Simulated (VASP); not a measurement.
Input:

```xyz
96
Lattice="14.3010 0.0000 0.0000 -7.1505 12.3850 0.0000 0.0000 0.0000 12.7636" Properties=species:S:1:pos:R:3 pbc="T T T"
Pt     0.0000     0.0000     0.0000
Pt     0.0000     0.0000     6.3818
Pt    -1.7876     3.0963     0.0000
Pt    -1.7876     3.0963     6.3818
Pt    -3.5753     6.1925     0.0000
Pt    -3.5753     6.1925     6.3818
Pt    -5.3629     9.2888     0.0000
Pt    -5.3629     9.2888     6.3818
Pt     3.5753     0.0000     0.0000
Pt     3.5753     0.0000     6.3818
Pt     1.7876     3.0963     0.0000
Pt     1.7876     3.0963     6.3818
Pt     0.0000     6.1925     0.0000
Pt     0.0000     6.1925     6.3818
Pt    -1.7876     9.2888     0.0000
Pt    -1.7876     9.2888     6.3818
Pt     7.1505     0.0000     0.0000
Pt     7.1505     0.0000     6.3818
Pt     5.3629     3.0963     0.0000
Pt     5.3629     3.0963     6.3818
Pt     3.5753     6.1925     0.0000
Pt     3.5753     6.1925     6.3818
Pt     1.7876     9.2888     0.0000
Pt     1.7876     9.2888     6.3818
Pt    10.7258     0.0000     0.0000
Pt    10.7258     0.0000     6.3818
Pt     8.9381     3.0963     0.0000
Pt     8.9381     3.0963     6.3818
Pt     7.1505     6.1925     0.0000
Pt     7.1505     6.1925     6.3818
Pt     5.3629     9.2888     0.0000
Pt     5.3629     9.2888     6.3818
S      1.7876     1.0321     4.9756
S      0.0000     2.0642     1.4062
S      1.7876     1.0321    11.3574
S      0.0000     2.0642     7.7879
S      0.0000     4.1283     4.9756
S     -1.7876     5.1604     1.4062
S      0.0000     4.1283    11.3574
S     -1.7876     5.1604     7.7879
S     -1.7876     7.2246     4.9756
S     -3.5753     8.2567     1.4062
S     -1.7876     7.2246    11.3574
S     -3.5753     8.2567     7.7879
S     -3.5752    10.3209     4.9756
S     -5.3629    11.3530     1.4062
S     -3.5752    10.3209    11.3574
S     -5.3629    11.3530     7.7879
S      5.3629     1.0321     4.9756
S      3.5752     2.0642     1.4062
S      5.3629     1.0321    11.3574
S      3.5752     2.0642     7.7879
S      3.5753     4.1283     4.9756
S      1.7876     5.1604     1.4062
S      3.5753     4.1283    11.3574
S      1.7876     5.1604     7.7879
S      1.7876     7.2246     4.9756
S      0.0000     8.2567     1.4062
S      1.7876     7.2246    11.3574
S      0.0000     8.2567     7.7879
S      0.0000    10.3209     4.9756
S     -1.7876    11.3530     1.4062
S      0.0000    10.3209    11.3574
S     -1.7876    11.3530     7.7879
S      8.9381     1.0321     4.9756
S      7.1505     2.0642     1.4062
S      8.9381     1.0321    11.3574
S      7.1505     2.0642     7.7879
S      7.1505     4.1283     4.9756
S      5.3629     5.1604     1.4062
S      7.1505     4.1283    11.3574
S      5.3629     5.1604     7.7879
S      5.3629     7.2246     4.9756
S      3.5752     8.2567     1.4062
S      5.3629     7.2246    11.3574
S      3.5752     8.2567     7.7879
S      3.5753    10.3209     4.9756
S      1.7876    11.3530     1.4062
S      3.5753    10.3209    11.3574
S      1.7876    11.3530     7.7879
S     12.5134     1.0321     4.9756
S     10.7257     2.0642     1.4062
S     12.5134     1.0321    11.3574
S     10.7257     2.0642     7.7879
S     10.7258     4.1283     4.9756
S      8.9381     5.1604     1.4062
S     10.7258     4.1283    11.3574
S      8.9381     5.1604     7.7879
S      8.9381     7.2246     4.9756
S      7.1505     8.2567     1.4062
S      8.9381     7.2246    11.3574
S      7.1505     8.2567     7.7879
S      7.1505    10.3209     4.9756
S      5.3629    11.3530     1.4062
S      7.1505    10.3209    11.3574
S      5.3629    11.3530     7.7879
```

All values below come from PBE GGA, VASP's PBE PAW potentials (set 64) (plane waves; VASP). Settings: PREC = Normal, LREAL = Auto, EDIFF = 1E-5, 400 eV cut-off, 1×1×1 Γ-centred mesh, Gaussian smearing of 0.050 eV, potentials Pt S.

The supercell is sampled at Γ alone, which is coarse: total energies, pressure and levels can be off, energies of defects by several tenths of an eV.

### Question
The ions are relaxed. Give the cell that the relaxation ends in.

### Answer

```xyz
96
Lattice="14.3010 0.0000 0.0000 -7.1505 12.3850 0.0000 0.0000 0.0000 12.7636" Properties=species:S:1:pos:R:3 pbc="T T T"
Pt     0.0000     0.0000     0.0000
Pt     0.0000     0.0000     6.3818
Pt    -1.7876     3.0963     0.0000
Pt    -1.7876     3.0963     6.3818
Pt    -3.5753     6.1925     0.0000
Pt    -3.5753     6.1925     6.3818
Pt    -5.3629     9.2888     0.0000
Pt    -5.3629     9.2888     6.3818
Pt     3.5753     0.0000     0.0000
Pt     3.5753     0.0000     6.3818
Pt     1.7876     3.0963     0.0000
Pt     1.7876     3.0963     6.3818
Pt     0.0000     6.1925     0.0000
Pt     0.0000     6.1925     6.3818
Pt    -1.7876     9.2888     0.0000
Pt    -1.7876     9.2888     6.3818
Pt     7.1505     0.0000     0.0000
Pt     7.1505     0.0000     6.3818
Pt     5.3629     3.0963     0.0000
Pt     5.3629     3.0963     6.3818
Pt     3.5753     6.1925     0.0000
Pt     3.5753     6.1925     6.3818
Pt     1.7876     9.2888     0.0000
Pt     1.7876     9.2888     6.3818
Pt    10.7258     0.0000     0.0000
Pt    10.7258     0.0000     6.3818
Pt     8.9381     3.0963     0.0000
Pt     8.9381     3.0963     6.3818
Pt     7.1505     6.1925     0.0000
Pt     7.1505     6.1925     6.3818
Pt     5.3629     9.2888     0.0000
Pt     5.3629     9.2888     6.3818
S      1.7876     1.0321     5.1536
S      0.0000     2.0642     1.2281
S      1.7876     1.0321    11.5354
S      0.0000     2.0642     7.6099
S      0.0000     4.1283     5.1536
S     -1.7876     5.1604     1.2281
S      0.0000     4.1283    11.5354
S     -1.7876     5.1604     7.6099
S     -1.7876     7.2246     5.1536
S     -3.5753     8.2567     1.2281
S     -1.7876     7.2246    11.5354
S     -3.5753     8.2567     7.6099
S     -3.5752    10.3209     5.1536
S     -5.3629    11.3530     1.2281
S     -3.5752    10.3209    11.5354
S     -5.3629    11.3530     7.6099
S      5.3629     1.0321     5.1536
S      3.5752     2.0642     1.2281
S      5.3629     1.0321    11.5354
S      3.5752     2.0642     7.6099
S      3.5753     4.1283     5.1536
S      1.7876     5.1604     1.2281
S      3.5753     4.1283    11.5354
S      1.7876     5.1604     7.6099
S      1.7876     7.2246     5.1536
S      0.0000     8.2567     1.2281
S      1.7876     7.2246    11.5354
S      0.0000     8.2567     7.6099
S      0.0000    10.3209     5.1536
S     -1.7876    11.3530     1.2281
S      0.0000    10.3209    11.5354
S     -1.7876    11.3530     7.6099
S      8.9381     1.0321     5.1536
S      7.1505     2.0642     1.2281
S      8.9381     1.0321    11.5354
S      7.1505     2.0642     7.6099
S      7.1505     4.1283     5.1536
S      5.3629     5.1604     1.2281
S      7.1505     4.1283    11.5354
S      5.3629     5.1604     7.6099
S      5.3629     7.2246     5.1536
S      3.5752     8.2567     1.2281
S      5.3629     7.2246    11.5354
S      3.5752     8.2567     7.6099
S      3.5753    10.3209     5.1536
S      1.7876    11.3530     1.2281
S      3.5753    10.3209    11.5354
S      1.7876    11.3530     7.6099
S     12.5134     1.0321     5.1536
S     10.7257     2.0642     1.2281
S     12.5134     1.0321    11.5354
S     10.7257     2.0642     7.6099
S     10.7258     4.1283     5.1536
S      8.9381     5.1604     1.2281
S     10.7258     4.1283    11.5354
S      8.9381     5.1604     7.6099
S      8.9381     7.2246     5.1536
S      7.1505     8.2567     1.2281
S      8.9381     7.2246    11.5354
S      7.1505     8.2567     7.6099
S      7.1505    10.3209     5.1536
S      5.3629    11.3530     1.2281
S      7.1505    10.3209    11.5354
S      5.3629    11.3530     7.6099
```

### Question
How much energy does the relaxation gain?

### Answer
The energy (σ→0) changes by -118.6 meV/atom, in 3 ionic steps.

The cell is a supercell of layered PtS₂ (P-3m1), and its lattice is held fixed. The start keeps the fractional coordinates of a cell that is shorter along c, so the S atoms begin too far from the Pt planes. The energy gained comes from undoing this stretch and is no property of the material. PBE without a dispersion correction also leaves the layers too far apart.
